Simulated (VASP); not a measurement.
Computed with PBE GGA, VASP's PBE PAW potentials (set 64) (plane waves; VASP 6.6.1).

A VASP calculation is set up with these files.

### POSCAR
```
Hf32FO63
1
   10.2706259136     0.0000000000    -0.0142666466
    0.0000000000    10.3806340934     0.0000000000
   -1.7810476476     0.0000000000    10.4743597843
Hf O F
32 63 1
Direct
  0.1391585659   0.2275863098   0.3539232763
  0.3607794396   0.2707230729   0.1472775079
  0.3573315370   0.4829369908   0.3897813013
  0.1377971903   0.0213652546   0.1035682983
  0.1358522502   0.2288407396   0.8548201705
  0.3548399801   0.2617471327   0.6520518916
  0.3611492780   0.4782753431   0.8975964153
  0.1363248446   0.0199266511   0.6022862570
  0.1369870225   0.7288280037   0.3530211492
  0.3609947390   0.7720332051   0.1457488989
  0.3616484320   0.9768018269   0.3969274525
  0.1367289344   0.5217128400   0.1013509374
  0.1389448310   0.7288269270   0.8530163760
  0.3618417085   0.7701114146   0.6472529023
  0.3619979837   0.9773315444   0.8977258803
  0.1385702085   0.5216433807   0.6039426548
  0.6376231854   0.2287829895   0.3539365926
  0.8611412388   0.2707982312   0.1470063399
  0.8629129230   0.4770579018   0.3961068944
  0.6381902793   0.0222192364   0.1031707890
  0.6384793894   0.2294725195   0.8529417557
  0.8610745942   0.2709094984   0.6468309965
  0.8611033442   0.4782531581   0.8977202688
  0.6379069977   0.0214347072   0.6030267568
  0.6375485463   0.7277404986   0.3533036888
  0.8606892494   0.7713658695   0.1467149258
  0.8597306659   0.9787912620   0.3953547912
  0.6382489906   0.5210589700   0.1040671034
  0.6382200476   0.7280197602   0.8542183850
  0.8631456825   0.7741064531   0.6474030953
  0.8604140981   0.9783195917   0.8969641600
  0.6506214994   0.5274754387   0.6051135142
  0.2344818707   0.3698193608   0.4922269945
  0.2754805180   0.1290956912   0.0107120270
  0.2763081451   0.1206372721   0.2612404406
  0.2233998362   0.3803317892   0.2393497233
  0.0351951509   0.1669891746   0.1729407970
  0.4643193881   0.3342785241   0.3314271622
  0.4648426965   0.4155997060   0.0783434115
  0.0342287653   0.0828291516   0.4214029018
  0.2227474117   0.3708417666   0.9901787383
  0.2753972441   0.1259120049   0.5107269356
  0.2762975753   0.1211307883   0.7606730853
  0.2220851454   0.3783608292   0.7402992815
  0.0349184817   0.1667050562   0.6723675680
  0.4649366772   0.3354799635   0.8243234353
  0.0333829397   0.0833586929   0.9228831462
  0.2236008661   0.8686045607   0.4899897464
  0.2755617841   0.6294244716   0.0098575388
  0.2758091431   0.6210626944   0.2584656414
  0.2234954568   0.8786586714   0.2395409534
  0.0340931231   0.6668416680   0.1719720548
  0.4645790942   0.8318464807   0.3278088107
  0.4656490554   0.9164000397   0.0776249724
  0.0370421604   0.5811425348   0.4219014654
  0.2234870898   0.8711686265   0.9898894581
  0.2795796834   0.6263434083   0.5101629049
  0.2764324102   0.6199987545   0.7602635745
  0.2244111518   0.8793663206   0.7399420711
  0.0357794002   0.6678641944   0.6711293114
  0.4653601675   0.8322993287   0.8281838378
  0.4653177711   0.9156592414   0.5785793097
  0.0341305743   0.5831966060   0.9210208291
  0.7228630417   0.3721164855   0.4906583091
  0.7757052889   0.1292293417   0.0101923935
  0.7757122975   0.1210788419   0.2599348223
  0.7242752264   0.3784083025   0.2403729529
  0.5340413644   0.1669902099   0.1731842454
  0.9670255125   0.3330783377   0.3281863614
  0.9644697687   0.4165643087   0.0777845680
  0.5342914497   0.0822752442   0.4218674168
  0.7227397729   0.3706080520   0.9900767307
  0.7755519768   0.1295040448   0.5099146607
  0.7744847526   0.1214168633   0.7599319640
  0.7225733131   0.3812769434   0.7393693932
  0.5333464828   0.1693228911   0.6696166733
  0.9632840889   0.3323395310   0.8283747346
  0.9656950263   0.4162901039   0.5780846076
  0.5336002656   0.0848987843   0.9216826105
  0.7233580501   0.8707532675   0.4893488149
  0.7755731866   0.6289899094   0.0104697367
  0.7758485482   0.6203874110   0.2608506296
  0.7227240242   0.8789547250   0.2395585608
  0.5332756973   0.6648932401   0.1738146226
  0.9643749044   0.8325571367   0.3284518901
  0.9644511529   0.9166199861   0.0781604554
  0.5350274460   0.5815853606   0.4265292806
  0.7227526028   0.8709218139   0.9899378019
  0.7795951203   0.6302608789   0.5104700302
  0.7789324129   0.6224727737   0.7605713976
  0.7234320946   0.8792411379   0.7399400567
  0.5350921814   0.6625759550   0.6732184213
  0.9660438188   0.8345333085   0.8276701050
  0.9641801350   0.9179103096   0.5770344027
  0.5341325220   0.5834860860   0.9235872216
  0.4701670186   0.4157823185   0.5819785733
```

**INCAR**
```
ALGO  =  Fast
EDIFF  =  1E-6
ENCUT  =  400
GGA  =  PE
ISMEAR  =  0
ISPIN  =  2
ISYM  =  0
LASPH  =  T
LCHARG  =  F
LHYPERFINE  =  T
LMAXMIX  =  6
LORBIT  =  11
LREAL  =  Auto
LWAVE  =  T
NELM  =  100
NELMIN  =  4
NUPDOWN  =  1
PREC  =  Normal
SIGMA  =  0.05
SYSTEM  =  Hf32FO63
```

File KPOINTS:
```
Automatic mesh
0
Gamma
1 1 1
0 0 0
```

POTCAR, in this order: Hf O F (PBE.64 set). Program: vasp_gam. Read from the step before: WAVECAR. The INCAR's line for the spin-polarised start is left out here.

Output

### OSZICAR
```
       N       E                     dE             d eps       ncg     rms          rms(c)
DAV:   1    -0.975016222873E+03   -0.97502E+03   -0.12655E-06   960   0.187E-03    0.629E-04
RMM:   2    -0.975016222885E+03   -0.11780E-07   -0.22553E-07   721   0.811E-04    0.446E-04
RMM:   3    -0.975016222883E+03    0.15280E-08   -0.58235E-08   451   0.406E-04    0.181E-04
RMM:   4    -0.975016222884E+03   -0.10186E-09   -0.11574E-08   301   0.373E-04
   1 F= -.97501622E+03 E0= -.97501622E+03  d E =-.344337E-06  mag=     1.0000
```

**OUTCAR**
```
------------------------ aborting loop because EDIFF is reached ----------------------------------------
  FORCE on cell =-STRESS in cart. coord.  units (eV):
  Direction    XX          YY          ZZ          XY          YZ          ZX
  --------------------------------------------------------------------------------------
  Total      -37.3133250    -34.1005413    -35.0415522      2.3799686     -0.3657434     -3.7141019
  in kB      -53.5462231    -48.9357405    -50.2861316      3.4153571     -0.5248575     -5.3298957
  external PRESSURE =     -50.9226984 kB  Pullay stress =       0.0000000 kB
  volume of cell :     1116.47
      direct lattice vectors                 reciprocal lattice vectors
    10.270625914  0.000000000 -0.014266647     0.097388052  0.000000000  0.016559748
     0.000000000 10.380634093  0.000000000     0.000000000  0.096333229  0.000000000
    -1.781047648  0.000000000 10.474359784     0.000132648  0.000000000  0.095493784
 POSITION                                       TOTAL-FORCE (eV/Angst)
 -----------------------------------------------------------------------------------
      0.79889      2.36249      3.70513         0.004898     -0.003043     -0.000969
      3.44312      2.81028      1.53749         0.015672      0.004110     -0.006578
      2.97580      5.01319      4.07761        -0.003415      0.014671      0.004531
      1.23080      0.22178      1.08285        -0.000741     -0.004097      0.004501
     -0.12719      2.37551      8.95176         0.013417     -0.003561     -0.023256
      2.48309      2.71710      6.82476        -0.001247     -0.011304      0.003871
      2.11057      4.96480      9.39660         0.012566     -0.000509      0.003813
      0.32744      0.20685      6.30662         0.005910      0.002812      0.002576
      0.77819      7.56570      3.69572         0.011998      0.006516      0.006708
      3.44806      8.01419      1.52148         0.001073     -0.003129      0.009027
      3.00741     10.13982      4.15240         0.005269      0.000617      0.017664
      1.22378      5.41571      1.05964        -0.002099      0.006944     -0.002969
     -0.09221      7.56569      8.93282        -0.011928      0.015112     -0.010415
      2.56355      7.99424      6.77440        -0.001293     -0.008673     -0.014289
      2.11905     10.14532      9.39794         0.001913      0.011747     -0.004376
      0.34755      5.41499      6.32394         0.016237     -0.012739      0.003018
      5.91841      2.37491      3.69816        -0.010904     -0.013050     -0.004384
      8.58263      2.81106      1.52751        -0.009533     -0.013135     -0.019156
      8.15717      4.95216      4.13666        -0.009876      0.008873      0.009324
      6.37086      0.23065      1.07154        -0.002412      0.002673     -0.002838
      5.03845      2.38207      8.92491         0.000667     -0.000639      0.000328
      7.69174      2.81221      6.76286        -0.004717     -0.005174     -0.007042
      7.24519      4.96457      9.39076        -0.001188      0.006104     -0.012164
      5.47768      0.22251      6.30722        -0.003145      0.006930     -0.005741
      5.91877      7.55441      3.69153        -0.002778     -0.011385     -0.017833
      8.57851      8.00727      1.52447         0.009286     -0.006916     -0.011078
      8.12583     10.16047      4.12882         0.014708     -0.015428      0.019928
      6.36987      5.40892      1.08093        -0.018812     -0.003885     -0.010674
      5.03352      7.55731      8.93829         0.005372      0.004298     -0.006446
      7.71199      8.03572      6.76882         0.001175     -0.004442     -0.009423
      7.23946     10.15558      9.38285        -0.009253      0.001175     -0.000268
      5.60455      5.47553      6.32889         0.000662     -0.001688     -0.002672
      1.53160      3.83896      5.15242         0.005838     -0.003282      0.008741
      2.81028      1.34010      0.10827        -0.000433     -0.000412     -0.009630
      2.37258      1.25229      2.73238        -0.001217      0.007108      0.001910
      1.86816      3.94809      2.50385        -0.009394      0.001550      0.000139
      0.05346      1.73345      1.81094         0.000394      0.006484      0.001579
      4.17856      3.47002      3.46486        -0.000186     -0.008743      0.004058
      4.63469      4.31419      0.81397        -0.003998     -0.001194      0.004237
     -0.39899      0.85982      4.41344        -0.003193     -0.008842     -0.012431
      0.52420      3.84957     10.36831         0.001536     -0.004195      0.005301
      1.91887      1.30705      5.34561        -0.000269      0.008530     -0.003317
      1.48295      1.25741      7.96362        -0.001940      0.003763      0.000698
      0.96245      3.92763      7.75099        -0.005735      0.000397      0.002312
     -0.83888      1.73050      7.04212         0.003623      0.011474     -0.004461
      3.30703      3.48249      8.62763        -0.006140     -0.003581     -0.000640
     -1.30084      0.86532      9.66613         0.008743      0.002892     -0.004225
      1.42383      9.01667      5.12914        -0.001788     -0.001208      0.001725
      2.81264      6.53383      0.09932        -0.000660      0.002490     -0.002535
      2.37239      6.44702      2.70333         0.000095     -0.008996      0.000905
      1.86880      9.12103      2.50585         0.004368      0.004020      0.007240
      0.04387      6.92224      1.80081         0.009330     -0.006122     -0.001285
      4.18767      8.63509      3.42696         0.002837     -0.000100      0.003236
      4.64425      9.51281      0.80643        -0.006136      0.001937     -0.000542
     -0.37098      6.03263      4.41862        -0.007211     -0.003644     -0.010501
      0.53231      9.04328     10.36527         0.003593     -0.005516      0.003759
      1.96283      6.50184      5.33964        -0.005709     -0.004939      0.003096
      1.48507      6.43598      7.95933        -0.001657      0.001619      0.001597
      0.98697      9.12838      7.74722        -0.004714      0.002751     -0.001516
     -0.82784      6.93285      7.02914         0.002180      0.003479      0.010205
      3.30451      8.63979      8.66806        -0.005764      0.004417      0.001553
      3.74863      9.50512      6.05361         0.008028      0.011924      0.000225
     -1.28984      6.05395      9.64662         0.000608     -0.005071      0.003441
      6.55037      3.86281      5.12902         0.001061     -0.000458     -0.002389
      7.94883      1.34148      0.09569         0.000445      0.004681      0.006546
      7.50409      1.25688      2.71158        -0.000484      0.002659     -0.002233
      7.01064      3.92812      2.50742         0.004342     -0.001146      0.004642
      5.17649      1.73346      1.80638         0.001907      0.002096     -0.003928
      9.34744      3.45756      3.42375         0.000776     -0.008189      0.005477
      9.76717      4.32420      0.80098        -0.002622      0.001868      0.006496
      4.73614      0.85407      4.41117         0.003086      0.003679     -0.006846
      5.65962      3.84715     10.36011        -0.001846     -0.004262     -0.000210
      7.05722      1.34433      5.32997         0.001428      0.006648     -0.003277
      6.60097      1.26038      7.94875        -0.003662      0.000978     -0.002624
      6.10443      3.95790      7.73411         0.006350     -0.003945      0.008019
      4.28518      1.75768      7.00620        -0.002495      0.005959      0.005025
      8.41816      3.44990      8.66295        -0.002799      0.004644      0.011542
      8.88870      4.32136      6.04129        -0.008866      0.010658     -0.003638
      3.83885      0.88130      9.64642         0.000606     -0.006605     -0.002203
      6.55779      9.03897      5.11530        -0.003911      0.001264      0.008403
      7.94697      6.52931      0.09860         0.006168     -0.003664     -0.003720
      7.50386      6.44001      2.72117         0.003552     -0.002039      0.005449
      6.99616      9.12411      2.49891         0.002289      0.000001      0.009438
      5.16750      6.90201      1.81299         0.003456      0.006199     -0.002095
      9.31975      8.64247      3.42656        -0.012989      0.004940      0.004000
      9.76631      9.51510      0.80492        -0.006315      0.004190      0.006921
      4.73540      6.03722      4.45999         0.003293     -0.003462      0.002207
      5.66000      9.04072     10.35865        -0.001008     -0.001653      0.001724
      7.09776      6.54251      5.33572        -0.003370      0.005759      0.008144
      6.64551      6.46166      7.95539        -0.002762     -0.003345     -0.000113
      6.11223      9.12708      7.74008         0.000070      0.000054     -0.001469
      4.29670      6.87796      7.04390         0.002239     -0.002611      0.001229
      8.44775      8.66298      8.65553        -0.000834     -0.006842      0.010204
      8.87501      9.52849      6.03031        -0.006901      0.004669     -0.003171
      3.84092      6.05696      9.66636         0.011385     -0.002753     -0.001932
      3.79238      4.31608      6.08915        -0.004104      0.001250      0.006793
...
```
(Selected blocks of OUTCAR.)

At this cut-off the stress carries a Pulay error, which pulls relaxed volumes low.  The supercell is sampled at Γ alone, which is coarse: total energies, pressure and levels can be off, energies of defects by several tenths of an eV. The run has a spin-polarised start.

The cell is a supercell of monoclinic HfO2 (P2_1/c) with one O atom replaced by F, in the neutral state.
